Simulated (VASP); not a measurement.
Data:

```
GeSi
1.0
    3.59149     0.00000     0.00000
   -1.79575     3.11032     0.00000
    0.00000     0.00000     5.71919
Si Ge
2 2
Direct
  0.00000   0.00000   0.00000
  0.00000   0.00000   0.50000
  0.33333   0.66667   0.25000
  0.66667   0.33333   0.75000
```

All values below come from PBEsol GGA, VASP's PBE PAW potentials (set 64) (plane waves; VASP). Run with 500 eV cut-off, 10×10×6 Γ-centred mesh, first-order Methfessel-Paxton smearing of 0.10 eV, potentials Si Ge_d.

Energy and stress use the plane-wave basis of the starting cell. That cell is already compressed: its computed pressure is 9.8 GPa.

Problem. The ions, cell shape and volume at an external pressure of 20.0 GPa are relaxed. Which structure does the run end with?

Solution. 
```
GeSi
1.0
    3.50445     0.00000     0.00000
   -1.75222     3.03494     0.00000
    0.00000     0.00000     5.61459
Si Ge
2 2
Direct
  0.00000   0.00000   0.00000
  0.00000   0.00000   0.50000
  0.33333   0.66667   0.25000
  0.66667   0.33333   0.75000
```
Space group P6_3/mmc (194), at a tolerance of 0.03 Å.

Problem. How do energy and volume change from the first to the last step?

Solution. The energy (σ→0) changes by +95.8 meV/atom and the volume by -6.5 %, in 6 ionic steps.

The structure was generated: SiGe was put into the NiAs type type (P6_3/mmc), which need not be its known phase. This run relaxes it under an external pressure of 20 GPa. Symmetry was kept, so distortions that lower it aren't found.
